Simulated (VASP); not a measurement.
Method: PBE GGA, VASP's PBE PAW potentials (set 64) (plane waves; VASP).

VASP ran on this input.

INCAR:
```
! general
SYSTEM   =  CsGeBr3
PREC     =  Accurate
ENCUT    =  400   ! plane-wave cut-off (eV)
LREAL    =  .FALSE.
LASPH    =  .TRUE.   ! aspherical one-centre terms
ICHARG   =  11

! electronic loop
EDIFF    =  1E-6   ! SCF stop (eV)
NELM     =  100   ! most electronic steps
ALGO     =  Normal
LMAXMIX  =  4   ! l cut-off of mixed one-centre charges

! smearing
ISMEAR   =  0   ! Gaussian
SIGMA    =  0.05   ! width (eV)

! functional
GGA      =  PE   ! PBE

! output
LWAVE    =  .FALSE.
LCHARG   =  .FALSE.
```

### KPOINTS
```
k-points along high-symmetry lines
15
Line-mode
Reciprocal
  0.000000   0.000000   0.000000 ! GAMMA
  0.000000   0.500000   0.000000 ! X

  0.000000   0.500000   0.000000 ! X
  0.500000   0.500000   0.000000 ! M

  0.500000   0.500000   0.000000 ! M
  0.000000   0.000000   0.000000 ! GAMMA

  0.000000   0.000000   0.000000 ! GAMMA
  0.500000   0.500000   0.500000 ! R

  0.500000   0.500000   0.500000 ! R
  0.000000   0.500000   0.000000 ! X

  0.500000   0.500000   0.500000 ! R
  0.500000   0.500000   0.000000 ! M
```

POSCAR:
```
CsGeBr3
1
    5.6161225450     0.0000000000     0.0000000000
    0.0000000000     5.6161225450     0.0000000000
    0.0000000000     0.0000000000     5.6161225450
Cs Ge Br
1 1 3
Direct
  0.0000000000   0.0000000000   0.0000000000
  0.5000000000   0.5000000000   0.5000000000
  0.5000000000   0.5000000000   0.0000000000
  0.0000000000   0.5000000000   0.5000000000
  0.5000000000   0.0000000000   0.5000000000
```

POTCAR, in this order: Cs_sv Ge_d Br (PBE.64 set). Program: vasp_std. Read from the step before: CHGCAR.

What VASP printed:

File OSZICAR:
```
       N       E                     dE             d eps       ncg     rms          rms(c)
DAV:   1     0.367551040232E+03    0.36755E+03   -0.17324E+04  5394   0.188E+03
DAV:   2     0.378168404038E+02   -0.32973E+03   -0.32227E+03  5548   0.464E+02
DAV:   3    -0.128639549352E+02   -0.50681E+02   -0.49380E+02  5570   0.142E+02
DAV:   4    -0.150852545699E+02   -0.22213E+01   -0.22009E+01  5624   0.351E+01
DAV:   5    -0.151401529742E+02   -0.54898E-01   -0.54816E-01  5910   0.536E+00
DAV:   6    -0.151420287175E+02   -0.18757E-02   -0.18753E-02  6036   0.923E-01
DAV:   7    -0.151421306710E+02   -0.10195E-03   -0.10194E-03  6448   0.180E-01
DAV:   8    -0.151421325841E+02   -0.19131E-05   -0.19128E-05  5926   0.239E-02
DAV:   9    -0.151421326493E+02   -0.65264E-07   -0.65262E-07  4150   0.432E-03
   1 F= -.15142133E+02 E0= -.15142133E+02  d E =-.134880E-14
```

### OUTCAR
```
 val. band max:        1.4067267691   @ k =   0.5000   0.5000   0.5000

 cond. band min:       2.1668864482   @ k =   0.5000   0.5000   0.5000



 k-point     1 :       0.0000    0.0000    0.0000
  band No.  band energies     occupation
      1     -23.8424      2.00000
      2     -23.8424      2.00000
      3     -23.8346      2.00000
      4     -23.8346      2.00000
      5     -23.8346      2.00000
      6     -19.7985      2.00000
      7     -13.6736      2.00000
      8     -12.9945      2.00000
      9     -12.9945      2.00000
     10      -6.6346      2.00000
     11      -6.6346      2.00000
     12      -6.6346      2.00000
     13      -5.5213      2.00000
     14      -3.3438      2.00000
     15      -3.3438      2.00000
     16      -3.3438      2.00000
     17      -0.8225      2.00000
     18      -0.8225      2.00000
     19      -0.8225      2.00000
     20      -0.6110      2.00000
     21      -0.6110      2.00000
     22      -0.6110      2.00000
     23       4.7211      0.00000
     24       5.5149      0.00000
     25       5.5149      0.00000
     26       6.1576      0.00000

 k-point     2 :       0.0000    0.0357    0.0000
  band No.  band energies     occupation
      1     -23.8424      2.00000
      2     -23.8424      2.00000
      3     -23.8347      2.00000
      4     -23.8347      2.00000
      5     -23.8347      2.00000
      6     -19.7985      2.00000
      7     -13.6719      2.00000
      8     -12.9963      2.00000
      9     -12.9944      2.00000
     10      -6.6343      2.00000
     11      -6.6343      2.00000
     12      -6.6342      2.00000
     13      -5.5395      2.00000
     14      -3.3427      2.00000
     15      -3.3427      2.00000
     16      -3.3140      2.00000
     17      -0.8250      2.00000
     18      -0.8249      2.00000
     19      -0.8249      2.00000
     20      -0.6141      2.00000
     21      -0.6137      2.00000
     22      -0.6137      2.00000
     23       4.7367      0.00000
...
```

The density is held fixed in this step, so its total energy and stress have no physical meaning. Unless said otherwise, spin-orbit coupling is left out, though it shifts the bands of the heavy elements here.

The structure comes from a computed database's CsGeBr3 entry (Pm-3m); how it stands against other phases isn't given here. It was relaxed first.
